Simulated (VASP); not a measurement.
These are PBE GGA, VASP's PBE PAW potentials (set 64) (plane waves; VASP) values and carry that method's errors.

VASP ran on this input.

INCAR:
```
ALGO = Normal
DIPOL = 0.5 0.5 0.5
EDIFF = 1E-6
ENCUT = 400
GGA = PE
IDIPOL = 3
ISMEAR = 0
LASPH = .True.
LCHARG = .False.
LDIPOL = .True.
LMAXMIX = 4
LORBIT = 11
LREAL = .False.
LVHAR = .True.
LWAVE = .False.
NELM = 100
NELMIN = 4
PREC = Normal
SIGMA = 0.05
SYSTEM = CdS(110) slab
```

POSCAR:
```
CdS(110) slab
1
    5.9367710026     0.0000000000     0.0000000000
    0.0000000000     4.1979305584     0.0000000000
    0.0000000000     0.0000000000    27.8947488874
Cd S
6 6
Direct
  0.9474725523   0.0000000000   0.6716943755
  0.5138292417   0.5000000000   0.6179022484
  0.0142882267   0.0000000000   0.5348868745
  0.5142882267   0.5000000000   0.4651131255
  0.0138292417   0.0000000000   0.3820977516
  0.4474725523   0.5000000000   0.3283056245
  0.2639998671   0.0000000000   0.6115042789
  0.7486930868   0.5000000000   0.6941324488
  0.2617170254   0.0000000000   0.4600348076
  0.7617170254   0.5000000000   0.5399651924
  0.2486930868   0.0000000000   0.3058675512
  0.7639998671   0.5000000000   0.3884957211
```

KPOINTS:
```
Automatic mesh
0
Gamma
4 5 1
0 0 0
```

POTCAR, in this order: Cd S (PBE.64 set). Program: vasp_std. Read from the step before: WAVECAR.

What VASP printed:

**OSZICAR**
```
       N       E                     dE             d eps       ncg     rms          rms(c)
DAV:   1    -0.357805405568E+02   -0.35781E+02   -0.56131E-05  1472   0.563E-02    0.119E-02
DAV:   2    -0.357805348611E+02    0.56957E-05   -0.22882E-05  1296   0.353E-02    0.767E-03
DAV:   3    -0.357805338526E+02    0.10085E-05   -0.59302E-06  1040   0.101E-02    0.509E-03
DAV:   4    -0.357805338690E+02   -0.16378E-07   -0.14756E-06   832   0.549E-03
   1 F= -.35780534E+02 E0= -.35780534E+02  d E =-.213904E-13
```

**OUTCAR**
```
------------------------ aborting loop because EDIFF is reached ----------------------------------------
  FORCE on cell =-STRESS in cart. coord.  units (eV):
  Direction    XX          YY          ZZ          XY          YZ          ZX
  --------------------------------------------------------------------------------------
  Total       -1.1472617     -1.4358832     -1.1162380      0.0000000      0.0000000      0.0000000
  in kB       -2.6440220     -3.3091898     -2.5725236      0.0000000      0.0000000      0.0000000
  external PRESSURE =      -2.8419118 kB  Pullay stress =       0.0000000 kB
  volume of cell :      695.20
      direct lattice vectors                 reciprocal lattice vectors
     5.936771003  0.000000000  0.000000000     0.168441734  0.000000000  0.000000000
     0.000000000  4.197930558  0.000000000     0.000000000  0.238212611  0.000000000
     0.000000000  0.000000000 27.894748887     0.000000000  0.000000000  0.035849041
 POSITION                                       TOTAL-FORCE (eV/Angst)
 -----------------------------------------------------------------------------------
      5.62493      0.00000     18.73675         0.005817      0.000000     -0.003917
      3.05049      2.09897     17.23623         0.001324      0.000000     -0.016731
      0.08483      0.00000     14.92054        -0.014801      0.000000      0.008404
      3.05321      2.09897     12.97421        -0.014801      0.000000     -0.008404
      0.08210      0.00000     10.65852         0.001324      0.000000      0.016731
      2.65654      2.09897      9.15800         0.005817      0.000000      0.003917
      1.56731      0.00000     17.05776        -0.006706      0.000000     -0.013818
      4.44482      2.09897     19.36265         0.004080      0.000000     -0.006764
      1.55375      0.00000     12.83256         0.010287      0.000000      0.006071
      4.52214      2.09897     15.06219         0.010287      0.000000     -0.006071
      1.47643      0.00000      8.53210         0.004080      0.000000      0.006764
      4.53569      2.09897     10.83699        -0.006706      0.000000      0.013818
 -----------------------------------------------------------------------------------
    total drift:                               -0.006746      0.000000     -0.000033
  FREE ENERGIE OF THE ION-ELECTRON SYSTEM (eV)
  ---------------------------------------------------
  free  energy   TOTEN  =       -35.7805338690 eV

  energy  without entropy=      -35.7805338690  energy(sigma->0) =      -35.78053387

 total charge

# of ion       s       p       d       tot
------------------------------------------
    1        0.462   0.280   9.547  10.289
    2        0.420   0.296   9.558  10.274
    3        0.417   0.293   9.560  10.269
    4        0.417   0.293   9.560  10.269
    5        0.420   0.296   9.558  10.274
    6        0.462   0.280   9.547  10.289
    7        1.327   2.377   0.000   3.704
    8        1.341   2.338   0.000   3.679
    9        1.327   2.372   0.000   3.699
   10        1.327   2.372   0.000   3.699
   11        1.341   2.338   0.000   3.679
   12        1.327   2.377   0.000   3.704
--------------------------------------------------
tot         10.584  15.914  57.330  83.828
```
(Selected blocks of OUTCAR.)

The cell is a thin slab with vacuum, built from CdS (zinc blende, a metastable form; wurtzite is the usual one): (110) face.
